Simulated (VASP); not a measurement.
# TiCr2 (P1) in VASP: single point with PBEsol

Aim: the single point of TiCr2 with PBEsol.

Everything below comes from runs of VASP 6.6.1. Logs are shortened: lines on timing, memory, paths and dates and some standing lists are left out, and cuts for length are marked.

## (1) The cell of the first run

The typed cell holds 12 atoms: a = 4.915 Å, b = 4.646 Å, c = 8.266 Å, α = 90.03°, β = 90.05°, γ = 118.47°.

## (2) Single point, PBEsol

INCAR reads:

```
  ALGO = Normal
  EDIFF = 1E-7
  ENCUT = 520
  GGA = PS
  ISIF = 2
  ISMEAR = -1
  LASPH = True
  LCHARG = False
  LREAL = False
  LWAVE = False
  NBANDS = 84
  NELM = 100
  PREC = Accurate
  SIGMA = 0.1
```

KPOINTS reads:

```
Automatic mesh
0
Gamma
  4 5 2
  0 0 0.5
```

POSCAR reads:

```
TiCr2
1.0
    4.9130040000      0.1429650000     -0.0020600000
   -2.3326910000      4.0173750000     -0.0011220000
   -0.0033440000     -0.0040340000      8.2662930000
Cr Ti
8 4
Direct
    0.8043380000      0.6290450000      0.2486830000
    0.1688690000      0.8374420000      0.7609380000
    0.3225660000      0.1732270000      0.2410090000
    0.1457190000      0.3648960000      0.7417400000
    0.8282750000      0.1900450000      0.2398220000
    0.6702370000      0.8259320000      0.7461900000
    0.0074780000      0.0097730000      0.9892070000
    0.0209630000      0.0058500000      0.5016940000
    0.3456720000      0.6702590000      0.0544670000
    0.6707060000      0.3246620000      0.5633740000
    0.3403590000      0.6598390000      0.4447050000
    0.6763520000      0.3011510000      0.9254020000
```

Potentials or basis: VASP PAW PBE potentials, release 64 (Cr_pv, Ti_sv).

On the command line:

```bash
cat potpaw_PBE.64/Cr_pv/POTCAR potpaw_PBE.64/Ti_sv/POTCAR > POTCAR
mpirun -np 1 vasp_std > vasp.out
```

OUTCAR:

```text
EDIFF = 1E-7
   ENCUT = 520
   GGA = PS
   ISIF = 2
   ISMEAR = -1
   LASPH = True
   LREAL = False
   NELM = 100
   PREC = Accurate

 ion  position               nearest neighbor table
   1  0.804  0.629  0.249-   5 2.10   3 2.31   5 2.55   3 2.60   8 2.61   7 2.65   9 2.85  11 2.86
                            10 2.88  12 2.99   9 3.04  11 3.04
   2  0.169  0.837  0.761-   4 2.15   7 2.33   6 2.43   6 2.49   8 2.50   4 2.51  12 2.75   9 2.81
                            12 2.86  10 2.93  10 2.96  11 2.98
   3  0.323  0.173  0.241-   1 2.31   5 2.45   5 2.47   7 2.49   8 2.52   1 2.60   9 2.73  11 2.79
                             9 2.85  11 2.96  12 3.03
   4  0.146  0.365  0.742-   2 2.15   6 2.44   8 2.47   6 2.48   7 2.51   2 2.51  12 2.66  10 2.69
                            11 2.75   9 2.89
   5  0.828  0.190  0.240-   1 2.10   3 2.45   3 2.47   7 2.54   1 2.55   8 2.66  12 2.82   9 2.89
                             9 2.90  10 2.93  11 2.95  11 3.01
   6  0.670  0.826  0.746-   2 2.43   4 2.44   4 2.48   7 2.48   2 2.49   8 2.53  12 2.65  10 2.77
                            10 2.78  12 2.87  11 2.87   9 2.91
   7  0.007  0.010  0.989-   2 2.33   6 2.48   3 2.49   4 2.51   5 2.54  12 2.62   1 2.65   9 2.76
                             9 2.84   9 2.91  12 2.94  12 2.95
   8  0.021  0.006  0.502-   4 2.47   2 2.50   3 2.52   6 2.53   1 2.61   5 2.66  11 2.71  11 2.77
                            10 2.80  10 2.84  10 2.85  11 2.98
   9  0.346  0.670  0.054-   3 2.73   7 2.76  12 2.80   2 2.81   7 2.84   3 2.85   1 2.85   4 2.89
                             5 2.89   5 2.90   6 2.91   7 2.91   1 3.04
  10  0.671  0.325  0.563-   4 2.69   6 2.77   6 2.78   8 2.80   8 2.84   8 2.85   1 2.88  11 2.89
                            11 2.90   2 2.93   5 2.93   2 2.96
  11  0.340  0.660  0.445-   8 2.71   4 2.75   8 2.77   3 2.79   1 2.86   6 2.87  10 2.89  10 2.90
                             5 2.95   3 2.96   8 2.98   2 2.98   5 3.01   1 3.04
  12  0.676  0.301  0.925-   7 2.62   6 2.65   4 2.66   2 2.75   9 2.80   5 2.82   2 2.86   6 2.87
                             7 2.94   7 2.95   1 2.99   3 3.03

  LATTYP: Found a triclinic cell.
 ALAT       =     4.8955545364
 B/A-ratio  =     0.9489238855
 C/A-ratio  =     1.6885308088
 COS(alpha) =     0.0004604121
 COS(beta)  =     0.0012779134
 COS(gamma) =     0.4702495945

  Lattice vectors:

 A1 = (  -2.5803130000,  -4.1603400000,   0.0031820000)
 A2 = (   2.3326910000,  -4.0173750000,   0.0011220000)
 A3 = (  -0.0033440000,  -0.0040340000,   8.2662930000)

Analysis of symmetry for initial positions (statically):
=====================================================================
 Subroutine PRICEL returns:
 Original cell was already a primitive cell.

 Routine SETGRP: Setting up the symmetry group for a
 triclinic supercell.

 Subroutine GETGRP returns: Found  1 space group operations
 (whereof  1 operations were pure point group operations)
 out of a pool of  2 trial point group operations.

The static configuration has the point symmetry C_1 .

Analysis of symmetry for dynamics (positions and initial velocities):
=====================================================================
 Subroutine PRICEL returns:
 Original cell was already a primitive cell.

 Routine SETGRP: Setting up the symmetry group for a
 triclinic supercell.

 Subroutine GETGRP returns: Found  1 space group operations
 (whereof  1 operations were pure point group operations)
 out of a pool of  2 trial point group operations.

The dynamic configuration has the point symmetry C_1 .

 Subroutine INISYM returns: Found  1 space group operations
 (whereof  1 operations are pure point group operations),
 and found     1 'primitive' translations

----------------------------------------------------------------------------------------

                                     Primitive cell

  volume of cell :     165.9116

  direct lattice vectors                    reciprocal lattice vectors
     4.913004000  0.142965000 -0.002060000     0.200159514  0.116222770  0.000137689
    -2.332691000  4.017375000 -0.001122000    -0.007122962  0.244782840  0.000116574
    -0.003344000 -0.004034000  8.266293000     0.000048914  0.000062188  0.120973260

  length of vectors
     4.915084083  4.645508632  8.266294661     0.231455358  0.244886482  0.120973286

  position of ions in fractional coordinates (direct lattice)
     0.804338000  0.629045000  0.248683000
     0.168869000  0.837442000  0.760938000
     0.322566000  0.173227000  0.241009000
     0.145719000  0.364896000  0.741740000
     0.828275000  0.190045000  0.239822000
     0.670237000  0.825932000  0.746190000
     0.007478000  0.009773000  0.989207000
     0.020963000  0.005850000  0.501694000
     0.345672000  0.670259000  0.054467000
     0.670706000  0.324662000  0.563374000
     0.340359000  0.659839000  0.444705000
     0.676352000  0.301151000  0.925402000

  ion indices of the primitive-cell ions
   primitive index   ion index
                 1           1
                 2           2
                 3           3
                 4           4
                 5           5
                 6           6
                 7           7
                 8           8
                 9           9
                10          10
                11          11
                12          12

----------------------------------------------------------------------------------------

 KPOINTS: Automatic mesh

Automatic generation of k-mesh.
 Grid dimensions read from file:
 generate k-points for:    4    5    2

 Generating k-lattice:

  Cartesian coordinates                     Fractional coordinates (reciprocal lattice)
     0.050039879  0.029055693  0.000034422     0.250000000 -0.000000000  0.000000000
    -0.001424592  0.048956568  0.000023315    -0.000000000  0.200000000 -0.000000000
     0.000024457  0.000031094  0.060486630     0.000000000  0.000000000  0.500000000

  Length of vectors
     0.057863839  0.048977296  0.060486643

  Shift w.r.t. Gamma in fractional coordinates (k-lattice)
     0.000000000  0.000000000  0.500000000

 Subroutine IBZKPT returns following result:
 ===========================================

 Found     20 irreducible k-points:

 Following reciprocal coordinates:
            Coordinates               Weight
 -0.000000  0.000000  0.250000      2.000000
  0.250000 -0.000000  0.250000      2.000000
  0.500000  0.000000  0.250000      2.000000
 -0.250000 -0.000000  0.250000      2.000000
  0.000000  0.200000  0.250000      2.000000
  0.250000  0.200000  0.250000      2.000000
[... 12 lines left out ...]
  0.500000 -0.200000  0.250000      2.000000
 -0.250000 -0.200000  0.250000      2.000000
   k-points           NKPTS =     20   k-points in BZ     NKDIM =     20   number of bands    NBANDS=     84
   number of dos      NEDOS =    301   number of ions     NIONS =     12
   total plane-waves  NPLWV =  92160
   dimension x,y,z NGX =    40 NGY =   36 NGZ =   64
   dimension x,y,z NGXF=    80 NGYF=   72 NGZF=  128
   ions per type =               8   4
   NGX,Y,Z   is equivalent  to a cutoff of  13.53, 12.88, 12.87 a.u.
   NGXF,Y,Z  is equivalent  to a cutoff of  27.06, 25.77, 25.74 a.u.
 SYSTEM =  unknown system
   PREC   = accura    normal or accurate (medium, high low for compatibility)
   ISTART =      0    job   : 0-new  1-cont  2-samecut
   ICHARG =      2    charge: 1-file 2-atom 10-const
   ISPIN  =      1    spin polarized calculation?
   LNONCOLLINEAR =      F non collinear calculations
   LSORBIT =      F    spin-orbit coupling
   LASPH  =      T    aspherical Exc in radial PAW
   ENCUT  =  520.0 eV  38.22 Ry    6.18 a.u.   9.14  8.64 15.37*2*pi/ulx,y,z
   NELM   =    100;   NELMIN=  2; NELMDL= -5     # of ELM steps
   EDIFF  = 0.1E-06   stopping-criterion for ELM
   LREAL  =      F    real-space projection
   EDIFFG = 0.1E-05   stopping-criterion for IOM
   NSW    =      0    number of steps for IOM
   IBRION =     -1    ionic relax: 0-MD 1-quasi-New 2-CG
   NFREE  =      0    steps in history (QN), initial steepest desc. (CG)
   ISIF   =      2    stress and relaxation
   ISYM   =      2    0-nonsym 1-usesym 2-fastsym
   POTIM  = 0.5000    time-step for ionic-motion
   TEBEG  =    0.0;   TEEND  =   0.0 temperature during run
   PSTRESS=    0.0 pullay stress
   NELECT =     144.0000    total number of electrons
   NUPDOWN=      -1.0000    fix difference up-down
   EMIN   =  10.00;   EMAX   =-10.00  energy-range for DOS
   EFERMI =   0.00;   METHOD = LEGACY
   ISMEAR =    -1;   SIGMA  =   0.10  broadening in eV -4-tet -1-fermi 0-gaus
   EFERMI_NEDOS =   21; number of points for ismear=-14 and -15
   IALGO  =     38    algorithm
   IMIX   =      4    mixing-type and parameters
     AMIX     =   0.40;   BMIX     =  1.00
     AMIX_MAG =   1.60;   BMIX_MAG =  1.00
  volume/ion in A,a.u.               =      13.83        93.30
  Fermi-wavevector in a.u.,A,eV,Ry     =   1.561601  2.950998 33.179130  2.438597
  Thomas-Fermi vector in A             =   2.664642
   LORBIT       =      0    0 simple, 1 ext, 2 COOP (PROOUT), +10 PAW based schemes
   GGA     = PS    functional components
   LHFCALC =     F    Hartree Fock is set to
   AEXX    =    0.0000 exact exchange contribution
   IVDW    =     0    specifies the selected vdW correction
   LEPSILON=     F    determine dielectric tensor
   LRPA    =     F    only Hartree local field effects (RPA)
 non-spin polarized calculation
  energy-cutoff  :      520.00
  volume of cell :      165.91
 maximum number of plane-waves:      4480
 NGX is ok and might be reduce to    40
   NGX = 19   NGY = 17   NGZ = 31

 number of electron     144.0000014 magnetization

 Free energy of the ion-electron system (eV)
  ---------------------------------------------------
  ext. energy  EPLUGINS =         0.00000000
  ---------------------------------------------------
  free energy    TOTEN  =      -114.93737314 eV

  energy without entropy =     -114.54420855  energy(sigma->0) =     -114.74079085

 E-fermi :   8.9904     XC(G=0): -12.7645

 val. band max:        8.9887282169   @ k =  -0.2500   0.4000   0.2500
 cond. band min:       8.9926520987   @ k =   0.5000   0.2000   0.2500
 fundamental gap:      0.0039238818
 Fermi energy:         8.9903698778

 k-point     1 :      -0.0000    0.0000    0.2500
  band No.  band energies     occupation
      1     -47.3932      2.00000
      2     -47.3643      2.00000
      3     -47.3265      2.00000
      4     -47.2661      2.00000
      5     -34.3511      2.00000
      6     -34.2751      2.00000
[... 76 lines left out ...]
     83      10.4365      0.00000
     84      10.4977      0.00000

 k-point     2 :       0.2500   -0.0000    0.2500
  band No.  band energies     occupation
      1     -47.3895      2.00000
      2     -47.3620      2.00000
      3     -47.3305      2.00000
      4     -47.2685      2.00000
      5     -34.3026      2.00000
      6     -34.2287      2.00000
[... 1555 lines left out ...]
     83      10.4805      0.00000
     84      10.5364      0.00000

 k-point    20 :      -0.2500   -0.2000    0.2500
  band No.  band energies     occupation
      1     -47.3845      2.00000
      2     -47.3591      2.00000
      3     -47.3356      2.00000
      4     -47.2716      2.00000
      5     -34.2162      2.00000
      6     -34.1299      2.00000
[... 76 lines left out ...]
     83      10.4332      0.00000
     84      10.5810      0.00000

------------------------ aborting loop because EDIFF is reached ----------------------------------------

  FORCE on cell =-STRESS in cart. coord.  units (eV):
  Direction    XX          YY          ZZ          XY          YZ          ZX
  --------------------------------------------------------------------------------------
  -------------------------------------------------------------------------------------
  Total       -9.9168196     -3.9999602    -14.4790573     -3.9289960      0.0783680      0.1146619
  in kB      -95.7648486    -38.6268575   -139.8215141    -37.9415698      0.7567849      1.1072687
  external PRESSURE =     -91.4044067 kB  Pullay stress =       0.0000000 kB

 VOLUME and BASIS-vectors are now :
 -----------------------------------------------------------------------------
  energy-cutoff  :      520.00
  volume of cell :      165.91
      direct lattice vectors                 reciprocal lattice vectors
     4.913004000  0.142965000 -0.002060000     0.200159514  0.116222770  0.000137689
    -2.332691000  4.017375000 -0.001122000    -0.007122962  0.244782840  0.000116574
    -0.003344000 -0.004034000  8.266293000     0.000048914  0.000062188  0.120973260

 POSITION                                       TOTAL-FORCE (eV/Angst)
 -----------------------------------------------------------------------------------
      2.48352      2.64110      2.05332         0.021317      1.824105     -0.193160
     -1.12638      3.38539      6.28885         0.080500      0.367205     -1.079485
      1.17988      0.74106      1.99139         0.247740     -0.413218      0.362114
     -0.13775      1.48376      6.13073         2.096310     -0.906915      0.241970
      3.62520      0.88093      1.98052         0.971085     -1.245632      0.398034
      1.36374      3.41089      6.16592        -0.537859     -0.166883     -0.039492
      0.01063      0.03634      8.17705        -0.083276     -0.574386      0.817131
      0.08767      0.02447      4.14710        -0.791495     -0.387010     -0.459004
      0.13460      2.74188      0.44878        -0.384306     -0.326033      0.248517
      2.53596      1.39790      4.65527        -0.156861      0.254810     -0.284069
      0.13150      2.69769      3.67462        -0.418283      0.227358     -0.658089
      2.61733      1.30280      7.64791        -1.044871      1.346599      0.645534
 -----------------------------------------------------------------------------------
    total drift:                               -0.000102      0.000291      0.000295

  FREE ENERGIE OF THE ION-ELECTRON SYSTEM (eV)
  ---------------------------------------------------
  free  energy   TOTEN  =      -114.9373731400 eV

  energy  without entropy=     -114.5442085501  energy(sigma->0) =     -114.74079085
```

Wall time 9.1 min (1 thread of Intel Xeon Platinum 8375C at 2.90GHz (Ice Lake), shared host); peak memory 0.39 GiB.

What came out:

| Item | Value |
| --- | --- |
| Free energy | -114.9374 eV |
| Pressure | -9.1 GPa |
| Largest force | 2.297 eV/Å |
| Band gap on the k mesh | zero (band 72 reaches 9.43 eV, above the bottom of band 73 at 8.82 eV) |

Forces in eV/Å, atoms in the order of the input:
```
Cr   0.021  1.824 -0.193
Cr   0.081  0.367 -1.079
Cr   0.248 -0.413  0.362
Cr   2.096 -0.907  0.242
Cr   0.971 -1.246  0.398
Cr  -0.538 -0.167 -0.039
Cr  -0.083 -0.574  0.817
Cr  -0.791 -0.387 -0.459
Ti  -0.384 -0.326  0.249
Ti  -0.157  0.255 -0.284
Ti  -0.418  0.227 -0.658
Ti  -1.045  1.347  0.646
```

Caveat: the k points lie up to 0.38 Å⁻¹ apart; the PAW data sets were made with another functional, which shifts forces and pressure a little. Spin polarisation is off, so any magnetic state and its effect on volume and gap are missing.
